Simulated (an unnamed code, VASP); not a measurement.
**One calculation of SrGaI3, two programs**

INCAR

```
SYSTEM = SrGaI3
  ALGO = Fast
  EDIFF = 1E-6
  EDIFFG = -0.04
  ENCUT = 600
  GGA = PE
  IBRION = 2
  ISIF = 3
  ISMEAR = 0
  LASPH = .True.
  LCHARG = .False.
  LREAL = .False.
  LWAVE = .False.
  NELM = 80
  NSW = 90
  PREC = Accurate
  SIGMA = 0.1
```

Contents of KPOINTS:

```
k-points
0
Gamma
  4 4 4
  0 0 0
```

The input POSCAR:

```
SrGaI3
1.0
    5.4414103600      0.0000000000      0.0000000000
    0.0000000000      5.4414103600      0.0000000000
    0.0000000000      0.0000000000      5.4414103600
Sr Ga I
1 1 3
Direct
    0.5000000000      0.5000000000      0.5000000000
    0.0000000000      0.0000000000      0.0000000000
    0.5000000000      0.0000000000      0.0000000000
    0.0000000000      0.5000000000      0.0000000000
    0.0000000000      0.0000000000      0.5000000000
```

Input for the unnamed code:

```yaml
crystal:
  lattice:
    - [5.44141036, 0.0, 0.0]
    - [0.0, 5.44141036, 0.0]
    - [0.0, 0.0, 5.44141036]
  atoms:
    - { symbol: Sr, position: [0.5, 0.5, 0.5] }
    - { symbol: Ga, position: [0.0, 0.0, 0.0] }
    - { symbol: I, position: [0.5, 0.0, 0.0] }
    - { symbol: I, position: [0.0, 0.5, 0.0] }
    - { symbol: I, position: [0.0, 0.0, 0.5] }
basis:
  ecutwfc: 420
kpoints:
  mp_grid: { grid: [4, 4, 4] }
hamiltonian:
  xc: pbe
scf:
  occupations: { method: gaussian, width: 0.1 }
  lower_state_search: "off"
output:
  forces: true
  stress: true
  eigenvalues: true
relax:
  adjacent_minimum: "off"
  f_tol: 0.04
  max_steps: 70
  cell: { stress_tol: 0.4 }
```

Alike in both runs: task relaxation of cell and atoms; functional PBE; k mesh 4 × 4 × 4; occupations gaussian, width 0.1 eV; no spin polarisation.

```csv
,VASP,unnamed code
version,VASP 6.6.1,unnamed code
potentials or method,"VASP PAW PBE potentials, release 64 (Sr_sv, Ga_d, I)","scalar-relativistic, plane waves, PAW"
plane-wave cutoff (eV),600,420
valence electrons in the cell,44,74
```

The unnamed code gave:

```
gap on the k mesh at the Fermi level, each at its own relaxed structure (eV) : none
relaxed volume (Å³/atom)                                                     : 41.04
relaxed cell length with the largest relative difference (Å)                 : 5.898
energy change over the relaxation (meV/atom)                                 : -159
```

**Question.** What did VASP give for the same quantities?

**Answer.** gap on the k mesh at the Fermi level, each at its own relaxed structure (eV): none; relaxed volume (Å³/atom): 41.36; relaxed cell length with the largest relative difference (Å): 5.913; energy change over the relaxation (meV/atom): -160.

A gap of «none» marks a metal or a gap that the smearing closes. The two sets of potentials don't hold the same shells in valence.

Caveats: the volume moved by over 15 %. The runs have no spin-orbit coupling, so splittings on I are missing.

How long it took:

- unnamed code: 11 s of wall time on 1 thread of an AMD EPYC 9R45 (Zen 5), started by `dft run input.yaml --threads 1 --pin off --max-ram 2048MiB --backend cpu --events-out ev --progress --plain --runs-dir out`.

Each time is that of a single run on a host shared with other jobs, which can slow it. The unnamed code's time covers its whole relaxation, of 5 steps. The unnamed code was a development build.
